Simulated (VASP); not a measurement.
Input for VASP

**KPOINTS**
```
Automatic mesh
0
Gamma
7 7 7
0 0 0
```

### INCAR
```
SYSTEM = Be2C
PREC = Accurate
ENCUT = 520
EDIFF = 1E-6
NELM = 100
ALGO = Normal
LREAL = .FALSE.
LASPH = .TRUE.
ISMEAR = 0
SIGMA = 0.05
GGA = PE
LWAVE = .FALSE.
LCHARG = .FALSE.
ISIF = 2
IBRION = 0
NSW = 3
TEBEG = 300
```

File POSCAR:
```
Be2C
1
    0.0000000000     2.1700000000     2.1700000000
    2.1700000000     0.0000000000     2.1700000000
    2.1700000000     2.1700000000     0.0000000000
Be C
2 1
Direct
  0.2500000000   0.2500000000   0.2500000000
  0.7500000000   0.7500000000   0.7500000000
  0.0000000000   0.0000000000   0.0000000000
```

POTCAR, in this order: Be C (PBE.64 set). Program: vasp_std.

What VASP printed:

Task: Read the log: what went wrong, and how is it fixed?

Result: The cause: molecular dynamics (IBRION = 0) was asked for without POTIM. VASP stops with an error: Fatal error! IBRION=0, but no entry for POTIM on file INCAR. MUST be specified! ----> I REFUSE TO CONTINUE WITH THIS SICK JOB ... BYE!!! <---- To mend it, set POTIM to the time step in fs (1 to 2 fs suits most solids). The plain static run on this cell (PBE GGA, plane waves, VASP's PBE PAW potentials (set 64)) converges, and its OSZICAR ends with
```
   1 F= -.17453662E+02 E0= -.17453662E+02  d E =-.303463E-18
```

The compound is Be2C in the antifluorite structure. The cell was not relaxed at this level.
